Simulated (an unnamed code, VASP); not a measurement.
**Sb2O3 (relaxed from antimony oxide glass) in two plane-wave programs**

Wanted: the spread between two codes on one cell, functional and k mesh. The structure shown is the end of the unnamed-code relaxation below.

Method: plane waves, with VASP 6.6.1 beside it; PBEsol, in the unnamed code.

### 1. The starting structure

The cell holds 100 atoms: 40 Sb and 60 O. Its edges and angles: a = 12.331 Å, b = 12.075 Å, c = 13.290 Å, α = 90.0°, β = 90.0°, γ = 90.0°. As first built, before any earlier steps moved the atoms or strained the cell (in the runner's words): 100 atoms (40 Sb, 60 O) placed at random at 5.05 g/cm^3 and pushed apart to contact distance.

### 2. The unnamed code: relaxation, PBEsol

The unnamed code runs on its default PAW (the set named soft_2) files.

This run makes the geometry at which the two programs are then compared.

Contents of input.yaml:

```yaml
crystal:
  lattice:
    - [12.8789, 0.0, 0.0]
    - [0.0, 12.92177, 0.0]
    - [0.0, 0.0, 13.54386]
  atoms:
    - { symbol: Sb, position: [0.41721, 0.9979, 0.17424] }
    - { symbol: Sb, position: [0.86962, 0.40061, 0.29942] }
    # ... one line an atom, as in the record's system
kpoints:
  mp_grid: { grid: [1, 1, 1] }
hamiltonian:
  xc: pbesol
scf:
  occupations: { method: fermi_dirac, width: 0.05 }
output:
  forces: true
  stress: true
relax:
  f_tol: 0.04
  max_steps: 60
  cell: { stress_tol: 0.1, fix: [alpha, beta, gamma] }
```

Launch:

```console
$ dft run input.yaml --threads 32 --pin off --max-ram 92160MiB --backend cuda --events-out ev --progress --plain --runs-dir out --max-vram 78GiB
```

Numbers of over 12 decimals in the logs are rounded to 6 here.

Log:

```text
Engine: dft, aarch64-unknown-linux-gnu
Pseudopotentials: kind: paw
Pseudopotential: Sb, paw, valence charge 15, recommended cutoff 420 eV (normal), Sb.paw
Pseudopotential: O, paw, valence charge 6, recommended cutoff 420 eV (normal), O.paw
[...]
Crystal: 100 atoms, lattice volume = 2253.945 Å³
Basis set: ecut = 420 eV, 44057 PW (Γ), exchange–correlation on 180×180×192 points (8 copies of the dense FFT grid, shifted against one another)
Bands: 580, of which v1, the nominal top of the filled ones, is band 480 counted from 1 (479 counted from 0)
k-points: 1
PAW frozen core: Sb, regenerated for the run's functional, and the local potential with it (the file was generated under x = pbe(κ = 0.804, μ = 0.219515), c = pbe(β = 0.066725))
PAW frozen core: O, regenerated for the run's functional, and the local potential with it (the file was generated under x = pbe(κ = 0.804, μ = 0.219515), c = pbe(β = 0.066725))
[...]
relax step   1: F+E_penalty+E_count = -289943.30337002 eV  Δ(F+E_penalty+E_count) = +0.000e0 eV  max|allowed force component| = 4.405e-1 eV/Å  Δτ_max = 0.0000 Å  P = -2.574 GPa  Ω = 2253.945 Å³
[... from here on, the SCF cycles and remarks between the steps are left out ...]
relax step   2: F+E_penalty+E_count = -289944.55225340 eV  Δ(F+E_penalty+E_count) = -1.249e0 eV  max|allowed force component| = 5.477e-1 eV/Å  Δτ_max = 0.1515 Å  P = +1.162 GPa  Ω = 2040.855 Å³
relax step  11: F+E_penalty+E_count = -289945.04445600 eV  Δ(F+E_penalty+E_count) = -6.849e-3 eV  max|allowed force component| = 7.709e-2 eV/Å  Δτ_max = 0.1010 Å  P = +0.010 GPa  Ω = 2027.194 Å³
relax step  21: F+E_penalty+E_count = -289945.20433082 eV  Δ(F+E_penalty+E_count) = -1.488e-2 eV  max|allowed force component| = 6.718e-2 eV/Å  Δτ_max = 0.0754 Å  P = +0.003 GPa  Ω = 2037.627 Å³
relax step  31: F+E_penalty+E_count = -289945.29775863 eV  Δ(F+E_penalty+E_count) = -5.602e-3 eV  max|allowed force component| = 4.951e-2 eV/Å  Δτ_max = 0.0641 Å  P = -0.018 GPa  Ω = 2036.388 Å³
relax step  41: F+E_penalty+E_count = -289945.39239583 eV  Δ(F+E_penalty+E_count) = -8.527e-3 eV  max|allowed force component| = 5.971e-2 eV/Å  Δτ_max = 0.0293 Å  P = +0.019 GPa  Ω = 2022.926 Å³
relax step  49: F+E_penalty+E_count = -289945.18226167 eV  Δ(F+E_penalty+E_count) = +2.101e-2 eV  max|allowed force component| = 1.685e-1 eV/Å  Δτ_max = 0.2000 Å  P = +0.021 GPa  Ω = 1965.005 Å³
relax step  50: F+E_penalty+E_count = -289945.21754866 eV  Δ(F+E_penalty+E_count) = -1.428e-2 eV  max|allowed force component| = 2.827e-2 eV/Å  Δτ_max = 0.0458 Å  P = +0.000 GPa  Ω = 1978.994 Å³
relax step  51: F+E_penalty+E_count = -289945.12656024 eV  Δ(F+E_penalty+E_count) = +9.099e-2 eV  max|allowed force component| = 2.843e-2 eV/Å  Δτ_max = 0.0000 Å  P = -0.046 GPa  Ω = 1978.994 Å³
basis re-selected at this cell: Δ(F+E_penalty+E_count) = +9.099e-2 eV, ΔP = -0.046 GPa vs the last step (what re-selecting the basis moved, of the pressure what is left beyond the Pulay correction that the steps carried, after the strain that the cell walked since its last selection, with what the two solves' SCF thresholds leave and, on support functions, any second-order correction that the steps lacked; it is no measure of the basis error at this ecutwfc). The dense FFT grid was sized anew with the basis: this SCF ran on 90×81×90 points, the steps before it on 90×90×90, so part of this shift can come from that change (see relax.cell in the input reference). [rest of the remark cut]
SCF converged after 6 iterations
Free energy (F): -289945.126560 eV
Internal energy: -289945.126560 eV  (E = F + TS)
E sigma→0 (E₀):  -289945.126560 eV
Fermi energy:    6.869514 eV
--- Forces (eV/Å), atoms counted from 1 ---
  max |Σ_I F_I| component: 2.80e-6 eV/Å
--- Stress (GPa, compression-positive) ---
       -0.045582       0.202659      -0.216111
        0.202659      -0.065511      -0.674377
       -0.216111      -0.674377      -0.026677
  P = ⅓ Tr σ = -0.0459 GPa (-0.459 kbar)
--- Band table (eV) ---
--- Relaxed structure (49 steps of the walk, 44 accepted, 2 SCFs on fresh bases) ---
  F+E_penalty+E_count = -289945.12656024 eV   max|allowed force component| = 2.843e-2 eV/Å   (the final SCF, on the basis selected at the relaxed cell)
  cell:  # Å, volume = 1978.9937 Å³
    - [12.331432, 0, 0]
    - [0, 12.075406, 0]
    - [0, 0, 13.290127]
  atoms:
    [... one line an atom ...]
```

Wall time 38 s (1 × NVIDIA GB200 (shared by up to 2 runs) with 32 threads of Arm Neoverse V2, shared host); peak memory 1.3 GiB.

### 3. VASP: single point, PBEsol

The same cell, functional, mesh and smearing now go to VASP, with its own data sets.

Lines of VASP's logs that name or quote its potential files are left out.

Contents of INCAR:

```
SYSTEM = Sb2O3
PREC = Accurate
ENCUT = 520
EDIFF = 1E-06
NELM = 120
ISMEAR = -1
SIGMA = 0.05
LREAL = Auto
ALGO = Normal
GGA = PS
NBANDS = 352
LORBIT = 11
LWAVE = .FALSE.
LCHARG = .FALSE.
ISIF = 2
LASPH = .TRUE.
GGA_COMPAT = .FALSE.
EFERMI = MIDGAP
NCORE = 2
```

Contents of POSCAR:

```
Sb2O3
1.0
   12.3314320000      0.0000000000      0.0000000000
    0.0000000000     12.0754060000      0.0000000000
    0.0000000000      0.0000000000     13.2901270000
Sb O
40 60
Direct
    0.4073400000      0.0394100000      0.1803000000
    0.9278500000      0.4141600000      0.3350000000
    0.5560400000      0.4117300000      0.4945500000
    0.1101200000      0.9794200000      0.3355800000
    0.3961300000      0.8068600000      0.3636000000
    0.3063700000      0.2287600000      0.3807100000
    0.4182900000      0.2318300000      0.6811100000
    0.0503300000      0.3432500000      0.9560200000
    0.8397300000      0.6924100000      0.5975000000
    0.3423300000      0.3161500000      0.9801700000
    0.5726700000      0.1257300000      0.4261700000
    0.7082800000      0.6134400000      0.0202200000
    0.1102400000      0.7408300000      0.4465500000
    0.0987100000      0.4777300000      0.6138400000
    0.4913700000      0.0718200000      0.9376400000
    0.6169000000      0.3040500000      0.8443600000
    0.1153600000      0.8244100000      0.7045600000
    0.7908100000      0.1444700000      0.9979900000
    0.3408500000      0.8393800000      0.8725500000
    0.8350400000      0.9027900000      0.4314000000
    0.2921300000      0.9981300000      0.5703700000
    0.6558000000      0.8920400000      0.1005400000
    0.2406600000      0.5505900000      0.8428300000
    0.7567700000      0.1108500000      0.6147300000
    0.8882000000      0.3498400000      0.7654500000
    0.9320800000      0.8216600000      0.0779100000
    0.5631200000      0.8526000000      0.5595500000
    0.1962400000      0.8072300000      0.1336000000
    0.1820200000      0.0200200000      0.9759200000
    0.2311700000      0.4724000000      0.2737300000
[... 64 atom lines left out ...]
    0.4142900000      0.1346700000      0.0578800000
    0.6602200000      0.7669000000      0.0037400000
    0.4839700000      0.6864100000      0.2555200000
    0.9584600000      0.8035900000      0.9320400000
    0.9330000000      0.7893700000      0.5111600000
    0.5119800000      0.9429500000      0.0603600000
```

Contents of KPOINTS:

```
Automatic mesh
0
Gamma
1 1 1
0 0 0
```

Potentials, in the order of the species: Sb and O (PBE family, release 64).

Launch:

```console
$ mpirun -np 8 vasp_gam
```

Log:

```text
[banner, memory and clock lines left out]
running    8 mpi-ranks, on    1 nodes
[...]
|                                                                             |
|               ----> ADVICE to this user running VASP <----                  |
|                                                                             |
|     You enforced a specific xc type in the INCAR file but a different       |
|     [... a line on the potential file left out ...]
|     I HOPE YOU KNOW WHAT YOU ARE DOING!                                     |
|                                                                             |

 LDA part: xc-table for (Slater+PW92), standard interpolation
 POSCAR, INCAR and KPOINTS ok, starting setup
[...]
entering main loop
       N       E                     dE             d eps       ncg     rms          rms(c)
DAV:   1     0.653548792445E+04    0.65355E+04   -0.27148E+05   712   0.148E+03
DAV:   2     0.185491452784E+03   -0.63500E+04   -0.60478E+04   920   0.323E+02
DAV:   3    -0.697447711849E+03   -0.88294E+03   -0.87292E+03   792   0.146E+02
DAV:   4    -0.726225438712E+03   -0.28778E+02   -0.28543E+02   872   0.273E+01
[...]
DAV:  19    -0.621731421285E+03   -0.57117E-05   -0.62722E-06   688   0.554E-03    0.467E-03
DAV:  20    -0.621731423953E+03   -0.26680E-05   -0.34997E-06   680   0.415E-03    0.241E-03
DAV:  21    -0.621731424807E+03   -0.85359E-06   -0.81076E-07   480   0.235E-03
   1 F= -.62173142E+03 E0= -.62173142E+03  d E =-.247107E-09
```

From OUTCAR (step 3):

```text
  Total        1.1260589      1.2628390      2.0942586      2.7784965     -8.4703936     -2.5810069
  in kB        0.9116482      1.0223844      1.6954950      2.2494485     -6.8575627     -2.0895625
  external PRESSURE =       1.2098425 kB  Pullay stress =       0.0000000 kB

 POSITION                                       TOTAL-FORCE (eV/Angst)
 -----------------------------------------------------------------------------------
      5.02309      0.47589      2.39621         0.108688     -0.022228      0.103346
     11.44172      5.00115      4.45219         0.048404     -0.014721      0.111186
      6.85677      4.97181      6.57263         0.128326      0.056238      0.052498
      1.35794     11.82689      4.45990         0.080871      0.154702     -0.032518
      4.88485      9.74316      4.83229         0.008506      0.048330     -0.083161
      3.77798      2.76237      5.05968         0.089281      0.091476      0.033993
      5.15811      2.79944      9.05204        -0.091936      0.040989      0.100492
      0.62064      4.14488     12.70563         0.000245     -0.089881      0.071978
     10.35507      8.36113      7.94085         0.007155     -0.175173     -0.049663
      4.22142      3.81764     13.02658         0.038280      0.013997      0.105111
      7.06184      1.51824      5.66385        -0.147492     -0.025063      0.010375
[...]
2.52116      6.09844      6.70288         0.007869     -0.027768     -0.086386
      2.42276      4.47237      2.08456         0.037386      0.062578     -0.044261
[...]
-----------------------------------------------------------------------------------
    total drift:                               -0.007922      0.053862      0.001779

  FREE ENERGIE OF THE ION-ELECTRON SYSTEM (eV)
  ---------------------------------------------------
  free  energy   TOTEN  =      -621.7314248071 eV

  energy  without entropy=     -621.7314248068  energy(sigma->0) =     -621.73142481

[... 3 further parts left out ...]
[key lines of the parts left out:]
E-fermi :   4.4587
```

The run ends at a pressure of 0.12 GPa, with forces up to 0.20 eV/Å.

### 4. Comparison

Known differences besides the potentials themselves: the data sets hold 960 valence electrons in the unnamed code (on its default PAW (the set named soft_2) files) and 560 in VASP; the cutoff is 420 eV in the unnamed code and 520 eV in VASP (PREC = Accurate, projectors in real space); the unnamed code makes its cores anew for this functional, VASP keeps those of its PBE data sets. Total energies have different zeros and are not compared.

The two programs side by side:

```csv
quantity,unnamed code,VASP,difference
gap on the k mesh (eV),2.412,2.385,+0.027
```

A gap on the mesh is an upper bound, since the band edges may lie between its points.

### 5. Results

```json
{
  "difference in gap on the k mesh (single point, PBEsol)": "0.027 eV"
}
```

The difference in gap on the k mesh is 0.027 eV (single point, PBEsol), within the 0.08 eV picked in this series as the mark of a large difference. The data sets hold unlike numbers of valence electrons (960 in the unnamed code and 560 in VASP), so part of the differences may come from the potentials. How closely two codes agree says nothing of how well the functional describes the real material.

[Lines on the potential files, build, host, timing and source positions are cut from VASP's logs without a mark.]

[Logs are printed without paths, hosts, clocks, repeated set-up lines and the standing remarks that a program may print on its own settings, such as how far it seeks lower states.]

[Hosts, paths, dates, database ids (printed as entryN), source tags and the programs' standing remarks are cut or masked in the printed files.]

[VASP runs that did not converge can be left out without a line of their own.]
